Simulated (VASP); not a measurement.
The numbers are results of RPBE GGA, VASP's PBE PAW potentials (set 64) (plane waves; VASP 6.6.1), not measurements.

A VASP calculation is set up with these files.

**KPOINTS**
```
Automatic
0
Gamma
7 7 7
```

File POSCAR:
```
Sb
1.0
  4.0826602187  -2.1835020988   0.0241700381
  4.0826602187   2.1835020988   0.0241700381
  2.8936171540   0.0000000000   3.6143267633
Sb
2
Direct
  0.2310808359   0.2310808359   0.2310808359
  0.7689191641   0.7689191641   0.7689191641
```

**INCAR**
```
# general
SYSTEM   =  Sb
PREC     =  Accurate
ENCUT    =  520   # plane-wave cut-off (eV)
LREAL    =  .False.   # projection in real space or not
LASPH    =  .True.   # aspherical one-centre terms

# electronic loop
EDIFF    =  1E-7
NELM     =  100   # most electronic steps
ALGO     =  Normal   # blocked Davidson
LMAXMIX  =  4

# smearing
ISMEAR   =  0
SIGMA    =  0.05   # width (eV)

# functional
GGA      =  RP

# ions
IBRION   =  2   # conjugate gradients
NSW      =  30
ISIF     =  4   # ions and shape, fixed volume
EDIFFG   =  -0.01   # ionic stop

# output
LWAVE    =  .False.
LCHARG   =  .False.
```

POTCAR, in this order: Sb (PBE.64 set). Program: vasp_std.

Output

**OUTCAR**
```
 ion  position               nearest neighbor table
   1  0.231  0.231  0.231-   2 2.93   2 2.93   2 2.93   2 3.47   2 3.47   2 3.47
   2  0.769  0.769  0.769-   1 2.93   1 2.93   1 2.93   1 3.47   1 3.47   1 3.47
  LATTYP: Found a trigonal (rhomboedric) cell.
 ALAT       =     4.6299438514
 COS(alpha) =     0.5551783717
 Subroutine PRICEL returns:
 Original cell was already a primitive cell.
 Subroutine GETGRP returns: Found 12 space group operations
The static configuration has the point symmetry D_3d.
The dynamic configuration has the point symmetry D_3d.
 Subroutine INISYM returns: Found 12 space group operations
 Subroutine IBZKPT returns following result:
 Found     44 irreducible k-points:

 Following reciprocal coordinates:
            Coordinates               Weight
  0.000000  0.000000  0.000000      1.000000
  0.142857  0.000000  0.000000      6.000000
  0.285714 -0.000000 -0.000000      6.000000
  0.428571  0.000000 -0.000000      6.000000
  0.142857  0.142857  0.000000      6.000000
  0.285714  0.142857 -0.000000     12.000000
  0.428571  0.142857  0.000000     12.000000
 -0.428571  0.142857  0.000000     12.000000
 -0.285714  0.142857  0.000000     12.000000
 -0.142857  0.142857  0.000000      6.000000
  0.285714  0.285714 -0.000000      6.000000
  0.428571  0.285714  0.000000     12.000000
 -0.428571  0.285714  0.000000     12.000000
 -0.285714  0.285714  0.000000      6.000000
  0.428571  0.428571 -0.000000      6.000000
 -0.428571  0.428571  0.000000      6.000000
  0.142857  0.142857  0.142857      2.000000
  0.285714  0.142857  0.142857      6.000000
  0.428571  0.142857  0.142857      6.000000
 -0.428571  0.142857  0.142857      6.000000
 -0.285714  0.142857  0.142857      6.000000
 -0.142857  0.142857  0.142857      6.000000
  0.285714  0.285714  0.142857      6.000000
  0.428571  0.285714  0.142857     12.000000
 -0.428571  0.285714  0.142857     12.000000
 -0.285714  0.285714  0.142857     12.000000
 -0.142857  0.285714  0.142857     12.000000
  0.428571  0.428571  0.142857      6.000000
 -0.428571  0.428571  0.142857     12.000000
 -0.285714  0.428571  0.142857     12.000000
 -0.142857  0.428571  0.142857     12.000000
 -0.428571 -0.428571  0.142857      6.000000
 -0.285714 -0.428571  0.142857     12.000000
 -0.285714 -0.285714  0.142857      6.000000
  0.285714  0.285714  0.285714      2.000000
  0.428571  0.285714  0.285714      6.000000
 -0.428571  0.285714  0.285714      6.000000
 -0.285714  0.285714  0.285714      6.000000
  0.428571  0.428571  0.285714      6.000000
 -0.428571  0.428571  0.285714     12.000000
   k-points           NKPTS =     44   k-points in BZ     NKDIM =     44   number of bands    NBANDS=      9
   number of dos      NEDOS =    301   number of ions     NIONS =      2
   total plane-waves  NPLWV =  46656
   dimension x,y,z NGX =    36 NGY =   36 NGZ =   36
   dimension x,y,z NGXF=    72 NGYF=   72 NGZF=   72
   ions per type =               2
   PREC   = accura    normal or accurate (medium, high low for compatibility)
   ISTART =      0    job   : 0-new  1-cont  2-samecut
   ICHARG =      2    charge: 1-file 2-atom 10-const
   ISPIN  =      1    spin polarized calculation?
   LNONCOLLINEAR =      F non collinear calculations
   LSORBIT =      F    spin-orbit coupling
   INIWAV =      1    electr: 0-lowe 1-rand  2-diag
   ENCUT  =  520.0 eV  38.22 Ry    6.18 a.u.   8.61  8.61  8.61*2*pi/ulx,y,z
   NELM   =    100;   NELMIN=  2; NELMDL= -5     # of ELM steps
   EDIFF  = 0.1E-06   stopping-criterion for ELM
   LREAL  =      F    real-space projection
   NLSPLINE    = F    spline interpolate recip. space projectors
...
```

### OSZICAR
```
       N       E                     dE             d eps       ncg     rms          rms(c)
DAV:   1     0.373556719082E+02    0.37356E+02   -0.35896E+03   792   0.865E+02
DAV:   2    -0.605194673134E+01   -0.43408E+02   -0.42401E+02  1140   0.118E+02
DAV:   3    -0.754313271208E+01   -0.14912E+01   -0.14884E+01   943   0.281E+01
DAV:   4    -0.755739690759E+01   -0.14264E-01   -0.14258E-01   997   0.306E+00
DAV:   5    -0.755750413526E+01   -0.10723E-03   -0.10723E-03   875   0.269E-01    0.294E+00
DAV:   6    -0.756321697492E+01   -0.57128E-02   -0.29188E-03   854   0.506E-01    0.179E+00
DAV:   7    -0.756709051121E+01   -0.38735E-02   -0.79055E-03   802   0.816E-01    0.969E-02
DAV:   8    -0.756737159616E+01   -0.28108E-03   -0.35755E-04   887   0.142E-01    0.266E-02
DAV:   9    -0.756745607205E+01   -0.84476E-04   -0.14550E-04   822   0.887E-02    0.590E-03
DAV:  10    -0.756745944777E+01   -0.33757E-05   -0.83065E-06   994   0.201E-02    0.275E-03
DAV:  11    -0.756746006860E+01   -0.62083E-06   -0.19153E-06   821   0.108E-02    0.249E-03
DAV:  12    -0.756746074179E+01   -0.67319E-06   -0.19392E-07   841   0.318E-03    0.341E-04
DAV:  13    -0.756746073148E+01    0.10309E-07   -0.30812E-08   424   0.133E-03
   1 F= -.75674607E+01 E0= -.75674594E+01  d E =-.756746E+01
       N       E                     dE             d eps       ncg     rms          rms(c)
DAV:   1    -0.756984544800E+01   -0.23847E-02   -0.64690E-02   810   0.154E+00    0.650E-02
DAV:   2    -0.756999250824E+01   -0.14706E-03   -0.16557E-03   856   0.340E-01    0.286E-02
DAV:   3    -0.756998263638E+01    0.98719E-05   -0.35919E-05   920   0.468E-02    0.118E-02
DAV:   4    -0.756998106791E+01    0.15685E-05   -0.67023E-06   853   0.183E-02    0.431E-03
DAV:   5    -0.756998088880E+01    0.17911E-06   -0.60069E-07   810   0.539E-03    0.945E-04
DAV:   6    -0.756998092222E+01   -0.33422E-07   -0.53280E-08   410   0.174E-03
   2 F= -.75699809E+01 E0= -.75699804E+01  d E =-.252019E-02
       N       E                     dE             d eps       ncg     rms          rms(c)
DAV:   1    -0.757088731239E+01   -0.90642E-03   -0.14633E-01   809   0.231E+00    0.933E-02
DAV:   2    -0.757122459532E+01   -0.33728E-03   -0.37165E-03   857   0.512E-01    0.432E-02
DAV:   3    -0.757120698490E+01    0.17610E-04   -0.81533E-05   918   0.707E-02    0.172E-02
DAV:   4    -0.757120564979E+01    0.13351E-05   -0.13581E-05   846   0.266E-02    0.642E-03
DAV:   5    -0.757120544705E+01    0.20273E-06   -0.13144E-06   809   0.779E-03    0.130E-03
DAV:   6    -0.757120551487E+01   -0.67818E-07   -0.11476E-07   494   0.253E-03
   3 F= -.75712055E+01 E0= -.75712054E+01  d E =-.374478E-02
       N       E                     dE             d eps       ncg     rms          rms(c)
DAV:   1    -0.757121295779E+01   -0.75107E-05   -0.87533E-04   809   0.179E-01    0.754E-03
DAV:   2    -0.757121562723E+01   -0.26694E-05   -0.22287E-05   856   0.396E-02    0.335E-03
DAV:   3    -0.757121599321E+01   -0.36598E-06   -0.44548E-07   911   0.533E-03    0.138E-03
DAV:   4    -0.757121624838E+01   -0.25516E-06   -0.77254E-08   410   0.209E-03    0.352E-04
DAV:   5    -0.757121626273E+01   -0.14357E-07   -0.14254E-08   396   0.993E-04
   4 F= -.75712163E+01 E0= -.75712161E+01  d E =-.375553E-02
       N       E                     dE             d eps       ncg     rms          rms(c)
DAV:   1    -0.757152660362E+01   -0.31036E-03   -0.95988E-03   813   0.569E-01    0.414E-02
DAV:   2    -0.757150121046E+01    0.25393E-04   -0.26599E-04   833   0.125E-01    0.245E-02
DAV:   3    -0.757148800459E+01    0.13206E-04   -0.88188E-05   969   0.568E-02    0.514E-03
DAV:   4    -0.757148882795E+01   -0.82337E-06   -0.74918E-06   819   0.215E-02    0.314E-03
DAV:   5    -0.757148895069E+01   -0.12273E-06   -0.68930E-07   913   0.629E-03    0.102E-03
DAV:   6    -0.757148894563E+01    0.50541E-08   -0.43513E-08   403   0.159E-03
   5 F= -.75714889E+01 E0= -.75714889E+01  d E =-.272683E-03
       N       E                     dE             d eps       ncg     rms          rms(c)
DAV:   1    -0.757158555632E+01   -0.96606E-04   -0.66121E-03   812   0.472E-01    0.343E-02
DAV:   2    -0.757156831473E+01    0.17242E-04   -0.18224E-04   835   0.104E-01    0.203E-02
DAV:   3    -0.757155924666E+01    0.90681E-05   -0.60134E-05   971   0.469E-02    0.425E-03
DAV:   4    -0.757155981451E+01   -0.56785E-06   -0.51215E-06   820   0.177E-02    0.260E-03
DAV:   5    -0.757155989154E+01   -0.77035E-07   -0.47474E-07   839   0.522E-03
   6 F= -.75715599E+01 E0= -.75715599E+01  d E =-.343629E-03
```

**OUTCAR**
```
------------------------ aborting loop because EDIFF is reached ----------------------------------------
  FORCE on cell =-STRESS in cart. coord.  units (eV):
  Direction    XX          YY          ZZ          XY          YZ          ZX
  --------------------------------------------------------------------------------------
  Total        0.3413065      0.3416848      0.3416434      0.0000000     -0.0000000     -0.0001254
  in kB        8.5263704      8.5358219      8.5347871      0.0000000     -0.0000000     -0.0031324
  external PRESSURE =       8.5323264 kB  Pullay stress =       0.0000000 kB
  volume of cell :       64.13
      direct lattice vectors                 reciprocal lattice vectors
     4.043145028 -2.195982146  0.003492482     0.123750320 -0.227688554 -0.097492670
     4.043145028  2.195982146  0.003492482     0.123750320  0.227688554 -0.097492670
     2.847305812  0.000000000  3.614169210    -0.000239167  0.000000000  0.276877181
 POSITION                                       TOTAL-FORCE (eV/Angst)
 -----------------------------------------------------------------------------------
      2.54472      0.00000      0.84280        -0.000118     -0.000000     -0.000039
      8.38888      0.00000      2.77836         0.000118      0.000000      0.000039
 -----------------------------------------------------------------------------------
    total drift:                               -0.000000      0.000000     -0.000000
  FREE ENERGIE OF THE ION-ELECTRON SYSTEM (eV)
  ---------------------------------------------------
  free  energy   TOTEN  =        -7.5715598915 eV

  energy  without entropy=       -7.5715598241  energy(sigma->0) =       -7.57155986

 reached required accuracy - stopping structural energy minimisation
```
(Selected blocks of OUTCAR.)

### CONTCAR
```
Sb
   1.00000000000000
     4.0431450276306959   -2.1959821458010849    0.0034924815083536
     4.0431450276306959    2.1959821458010849    0.0034924815083536
     2.8473058122182944    0.0000000000000000    3.6141692103135661
  Sb
     2
Direct
     0.2327432007126725    0.2327432007126725    0.2327432007227824
     0.7672567992873275    0.7672567992873275    0.7672567992772177
```

### OUTCAR
```
 val. band max:        6.4653519838   @ k =   0.4286   0.2857   0.2857

 cond. band min:       6.7750514876   @ k =   0.4286   0.0000  -0.0000


 Fermi energy:         6.6202023211

 k-point     1 :       0.0000    0.0000    0.0000
  band No.  band energies     occupation
      1      -5.6097      2.00000
      2       1.6084      2.00000
      3       4.7515      2.00000
      4       4.9535      2.00000
      5       4.9535      2.00000
      6       8.6267      0.00000
      7       9.2443      0.00000
      8       9.2443      0.00000
      9      11.8182      0.00000

 k-point     2 :       0.1429    0.0000    0.0000
  band No.  band energies     occupation
      1      -5.3984      2.00000
      2       0.8411      2.00000
      3       4.7789      2.00000
      4       4.9025      2.00000
      5       5.2145      2.00000
      6       8.4705      0.00000
      7       8.7380      0.00000
      8       8.7988      0.00000
      9      11.2959      0.00000

 k-point     3 :       0.2857   -0.0000   -0.0000
  band No.  band energies     occupation
      1      -4.7746      2.00000
      2      -0.6950      2.00000
      3       4.7920      2.00000
      4       4.8210      2.00000
      5       5.6732      2.00000
      6       7.6248      0.00000
      7       7.8067      0.00000
      8       7.9407      0.00000
      9      11.9084      0.00000

 k-point     4 :       0.4286    0.0000   -0.0000
  band No.  band energies     occupation
      1      -3.8003      2.00000
      2      -2.2389      2.00000
      3       4.7894      2.00000
      4       4.8878      2.00000
      5       6.1343      2.00000
      6       6.7751      0.00001
      7       7.0486      0.00000
      8       7.3609      0.00000
      9      13.4170      0.00000

 k-point     5 :       0.1429    0.1429    0.0000
  band No.  band energies     occupation
      1      -5.3437      2.00000
      2       0.7686      2.00000
      3       4.2851      2.00000
...
```

Unless said otherwise, spin-orbit coupling is left out, though it shifts the bands of the heavy elements here.

The compound is Sb in the a7 structure. Antimony is a semimetal: the gap between the band edges printed above is an artefact of the coarse 7×7×7 mesh, which misses the pockets where the valence and conduction bands overlap in energy. This cell is one point of a volume scan, at 0.97 of the reference volume. Symmetry was kept, so distortions that lower it aren't found.
